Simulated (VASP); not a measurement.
All values below come from LDA (Ceperley-Alder, Perdew-Zunger), VASP's LDA PAW potentials (set 64) (plane waves; VASP). For the first row: Settings: 400 eV cut-off, 6×11×6 Γ-centred mesh, tetrahedra with Blöchl corrections, potentials Si Rh_pv.

```csv
system,energy (eV/atom)
SiRh (space group Pnma),-8.2099
Si (diamond),-5.9588
Rh (fcc),-8.6823
```

The references are the elements' solids at the same level; no temperature or zero-point terms are added.

Task: What is the formation energy per atom of SiRh?

Result: The references average (4×(-5.9588) + 4×(-8.6823))/8 = -7.3205 eV, so the formation energy is -8.2099 − (-7.3205) = -0.889 eV/atom.
